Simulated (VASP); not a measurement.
Method: HSE06 screened hybrid, VASP's PBE PAW potentials (set 64) (plane waves; VASP).

VASP ran on this input.

KPOINTS:
```
K-points
0
Gamma
  1 1 1
```

### INCAR
```
SYSTEM  =  Ga35MgN35
PREC  =  Normal; ENCUT  =  400; LREAL  =  Auto
LASPH  =  .True.; ISYM  =  0
EDIFF  =  1E-5; NELM  =  50; NELMIN  =  4
ALGO  =  Normal; LMAXMIX  =  4
ISMEAR  =  0; SIGMA  =  0.05
GGA  =  PE; LHFCALC  =  .True.; AEXX  =  0.25
HFSCREEN  =  0.2; PRECFOCK  =  Fast
ISPIN  =  2; MAGMOM  =  71*0.0282; NUPDOWN  =  2
ISIF  =  0
LWAVE  =  .False.; LCHARG  =  .False.; LORBIT  =  10
```

**POSCAR**
```
Ga35MgN35
1.0
  4.8683178927  -8.4321738171   0.0000000000
  4.8683178927   8.4321738171   0.0000000000
  0.0000000000   0.0000000000  10.5562839806
Ga N Mg
35 35 1
Cart
  1.6218234548  -0.9441754135   2.6397388902
  1.6219248886   0.9373083160   0.0084969820
  1.6248131151  -0.9332668063   7.9076278817
  1.6384456379   0.9610322969   5.2596933998
  3.2275554452   1.8818253059   2.6329937942
  3.2433642346   3.7469203155   0.0095039185
  3.2575696318   1.8663733035   7.9470135968
  3.2312784685   3.7198536978   5.2607429742
  4.8711794213   4.6862269885   2.6407962065
  4.8670416909   6.5582771080  10.5514101802
  4.8650536992   4.6801456111   7.9082043604
  4.8608365295   6.5613247089   5.2819782505
  3.2378458269  -3.7459972100   2.6391455098
  3.2423796397  -1.8740053501  10.5522766220
  3.2432379943  -3.7470179786   7.9193423399
  3.2611386536  -1.8816463609   5.2827333098
  4.8650669498  -0.9605648569   2.6507930645
  4.8632043294   0.9384979490   0.0211928854
  4.8679901858  -0.9153422638   7.9243729709
  6.5080992850   1.8866463752   2.6519734819
  6.4877049769   3.7485928237  10.5522858862
  6.4718461280   1.8634198832   7.9245183446
  6.5049033005   3.7368624296   5.2829838780
  4.8527178738  -6.5542053917   2.6384328657
  4.8683270836  -4.6862352840  10.5521219672
  4.8667834135  -6.5568006099   7.9089493289
  4.8579576867  -4.6798676900   5.2758400680
  6.4766469355  -3.7402581899   2.6388831577
  6.4924242605  -1.8756444053  10.5517680118
  6.4877190896  -3.7490470877   7.9091115379
  6.4812625356  -1.8778821120   5.2755917631
  8.1097609445  -0.9368727799   2.6403045592
  8.1147129780   0.9348284972  10.5513095218
  8.1101111912  -0.9357696281   7.9112657619
  8.1112815266   0.9450779293   5.2751598918
  1.6329432522  -0.9232143777   4.6290008145
  1.6185776256   0.9401678559   2.0077627811
  1.6185068305  -0.9270578510   9.8989671761
  1.6352499255   0.9466639293   7.2462578991
  3.2383647676   3.7464996791   2.0086871115
  3.2382868663   1.8772091798   9.9356720036
  3.2419552821   3.7314430554   7.2470626268
  4.8597474143   4.6670510869   4.6295920456
  4.8668132748   6.5573054239   1.9854665444
  4.8562705064   4.6819083545   9.8993688037
  4.8686204285   6.5573976584   7.2631536855
  3.2392087792  -3.7453285260   4.6232371964
  3.2349132705  -1.8757641118   1.9751177695
  3.2448749739  -3.7486789196   9.9008425295
  3.2460908763  -1.8732246640   7.2705565098
  4.8609332323  -1.0019533228   4.6040541356
  4.8538719772   0.9432922453   2.0356328634
  4.8675130565  -0.9336293788   9.9202846162
  4.8534618701   0.9451738579   7.3164668476
  6.5432254405   1.9112007059   4.6049861056
  6.4844514542   3.7546950656   1.9753811488
  6.4864511460   1.8711164241   9.9205401511
  6.4899929154   3.7466050374   7.2708736248
  4.8867817521  -6.5531148722   4.6231680422
  4.8615966731  -4.6834238590   1.9815791622
  4.8744064647  -6.5623331826   9.8986679012
  4.8646717251  -4.6838101529   7.2611645544
  6.4947472840  -3.7683038260   4.6238974001
  6.4928558743  -1.8755754579   1.9765299575
  6.4964209172  -3.7531544257   9.8993030549
  6.4871607208  -1.8760129233   7.2655059032
  8.1118700785  -0.9373502088   4.6258527976
  8.1137728279   0.9330063635   1.9769321815
  8.1130117233  -0.9374794909   9.8960952071
  8.1126884933   0.9397361126   7.2652897454
  4.9070879413   0.9134109039   5.2763255008
```

POTCAR, in this order: Ga N Mg (PBE.64 set). Program: vasp_gam. Read from the step before: WAVECAR.

The resulting files:

OSZICAR:
```
       N       E                     dE             d eps       ncg     rms          rms(c)
DAV:   1    -0.511268619165E+03   -0.51127E+03   -0.21858E+01   712   0.124E+01    0.937E+00
DAV:   2    -0.511475151470E+03   -0.20653E+00   -0.73099E-01   832   0.149E+00    0.641E+00
DAV:   3    -0.511441545874E+03    0.33606E-01   -0.55597E-02   812   0.642E-01    0.374E+00
DAV:   4    -0.511422051142E+03    0.19495E-01   -0.36982E-02   816   0.392E-01    0.211E+00
DAV:   5    -0.511416849991E+03    0.52012E-02   -0.10465E-02   864   0.156E-01    0.119E+00
DAV:   6    -0.511415033303E+03    0.18167E-02   -0.48815E-03   800   0.130E-01    0.660E-01
DAV:   7    -0.511414518226E+03    0.51508E-03   -0.23058E-03   824   0.951E-02    0.365E-01
DAV:   8    -0.511414367669E+03    0.15056E-03   -0.98883E-04   800   0.519E-02    0.207E-01
DAV:   9    -0.511414346328E+03    0.21341E-04   -0.54888E-04   800   0.283E-02    0.120E-01
DAV:  10    -0.511414371298E+03   -0.24970E-04   -0.38881E-04   776   0.223E-02    0.714E-02
DAV:  11    -0.511414411374E+03   -0.40077E-04   -0.30686E-04   760   0.192E-02    0.455E-02
DAV:  12    -0.511414449786E+03   -0.38412E-04   -0.23361E-04   616   0.149E-02    0.328E-02
DAV:  13    -0.511414480635E+03   -0.30848E-04   -0.18335E-04   520   0.142E-02    0.264E-02
DAV:  14    -0.511414504565E+03   -0.23931E-04   -0.14287E-04   568   0.133E-02    0.221E-02
DAV:  15    -0.511414522629E+03   -0.18063E-04   -0.10846E-04   464   0.116E-02    0.191E-02
DAV:  16    -0.511414536092E+03   -0.13464E-04   -0.82641E-05   416   0.102E-02    0.166E-02
DAV:  17    -0.511414546082E+03   -0.99892E-05   -0.63009E-05   408   0.926E-03
   1 F= -.51141455E+03 E0= -.51141455E+03  d E =-.134587E-07  mag=     2.0000
```

**OUTCAR**
```
------------------------ aborting loop because EDIFF is reached ----------------------------------------
  volume of cell :      866.68
      direct lattice vectors                 reciprocal lattice vectors
     4.868317893 -8.432173817  0.000000000     0.102704879 -0.059296690  0.000000000
     4.868317893  8.432173817  0.000000000     0.102704879  0.059296690  0.000000000
     0.000000000  0.000000000 10.556283981     0.000000000  0.000000000  0.094730305
  FREE ENERGIE OF THE ION-ELECTRON SYSTEM (eV)
  ---------------------------------------------------
  free  energy   TOTEN  =      -511.4145460815 eV

  energy  without entropy=     -511.4145460681  energy(sigma->0) =     -511.41454607

  exchange ACFDT corr.  =         0.00000000  see jH, gK, PRB 81, 115126

 total charge

# of ion       s       p       d       tot
------------------------------------------
    1        1.020   1.390   0.380   2.789
    2        1.019   1.392   0.381   2.793
    3        1.018   1.382   0.374   2.774
    4        1.049   1.257   0.286   2.593
    5        1.035   1.271   0.303   2.609
    6        1.019   1.393   0.381   2.793
    7        1.024   1.404   0.388   2.817
    8        1.049   1.257   0.286   2.593
    9        1.020   1.390   0.380   2.789
   10        1.018   1.382   0.375   2.776
   11        1.018   1.382   0.374   2.774
   12        1.022   1.365   0.365   2.753
   13        1.020   1.389   0.379   2.787
   14        1.019   1.393   0.380   2.791
   15        1.019   1.395   0.380   2.794
   16        1.022   1.411   0.390   2.823
   17        1.020   1.397   0.385   2.803
   18        1.015   1.366   0.370   2.752
   19        1.018   1.389   0.380   2.786
   20        1.020   1.397   0.385   2.803
   21        1.019   1.392   0.380   2.791
   22        1.018   1.389   0.379   2.786
   23        1.022   1.411   0.390   2.823
   24        1.020   1.393   0.381   2.794
   25        1.019   1.385   0.377   2.781
   26        1.019   1.381   0.375   2.774
   27        1.018   1.393   0.381   2.792
   28        1.020   1.393   0.381   2.794
   29        1.019   1.392   0.380   2.792
   30        1.019   1.381   0.375   2.775
   31        1.023   1.388   0.377   2.788
   32        1.020   1.388   0.378   2.786
   33        1.019   1.392   0.380   2.791
   34        1.020   1.389   0.378   2.787
   35        1.023   1.388   0.377   2.788
   36        1.245   2.417   0.000   3.661
   37        1.240   2.439   0.000   3.678
   38        1.239   2.440   0.000   3.679
   39        1.239   2.431   0.000   3.670
   40        1.240   2.439   0.000   3.678
   41        1.239   2.448   0.000   3.687
   42        1.239   2.431   0.000   3.670
   43        1.244   2.417   0.000   3.661
   44        1.239   2.441   0.000   3.680
   45        1.239   2.440   0.000   3.679
   46        1.240   2.440   0.000   3.680
   47        1.238   2.449   0.000   3.687
   48        1.238   2.446   0.000   3.684
   49        1.238   2.444   0.000   3.682
   50        1.239   2.440   0.000   3.679
   51        1.239   2.457   0.000   3.696
   52        1.242   2.425   0.000   3.667
   53        1.239   2.441   0.000   3.680
   54        1.235   2.465   0.000   3.700
   55        1.239   2.457   0.000   3.697
   56        1.238   2.446   0.000   3.684
   57        1.239   2.441   0.000   3.680
   58        1.239   2.440   0.000   3.679
   59        1.242   2.433   0.000   3.675
   60        1.238   2.444   0.000   3.682
   61        1.239   2.440   0.000   3.679
   62        1.239   2.443   0.000   3.682
   63        1.242   2.433   0.000   3.675
   64        1.238   2.446   0.000   3.684
   65        1.239   2.440   0.000   3.679
   66        1.239   2.438   0.000   3.678
   67        1.238   2.440   0.000   3.679
   68        1.238   2.446   0.000   3.684
   69        1.239   2.442   0.000   3.681
   70        1.239   2.438   0.000   3.678
   71        0.187   0.184   0.059   0.430
--------------------------------------------------
tot         79.326 133.859  13.068 226.254

 magnetization (x)

# of ion       s       p       d       tot
------------------------------------------
    1        0.009  -0.002   0.003   0.010
    2        0.005  -0.002   0.004   0.007
    3        0.005  -0.004   0.005   0.006
    4       -0.001   0.016   0.003   0.018
    5       -0.000   0.005   0.002   0.008
    6        0.005  -0.002   0.004   0.007
    7        0.010  -0.001   0.004   0.013
    8       -0.001   0.017   0.003   0.019
    9        0.009  -0.002   0.003   0.010
   10        0.007  -0.002   0.004   0.010
   11        0.006  -0.004   0.004   0.006
   12        0.001   0.000   0.004   0.005
   13        0.009  -0.002   0.003   0.009
   14        0.006  -0.003   0.004   0.007
...
```
(Selected blocks of OUTCAR.)

The supercell is sampled at Γ alone, which is coarse: total energies, pressure and levels can be off, energies of defects by several tenths of an eV.

The cell is a supercell with a defect, built from GaN (wurtzite): Mg_Ga-vac_N, neutral. NUPDOWN = 2 holds it in a triplet, so the moment of 2 μB is imposed, not found. The electron count is even, and a closed-shell singlet is the expected ground state; the energy here is the triplet's. The cell's shape comes from a PBE relaxation.
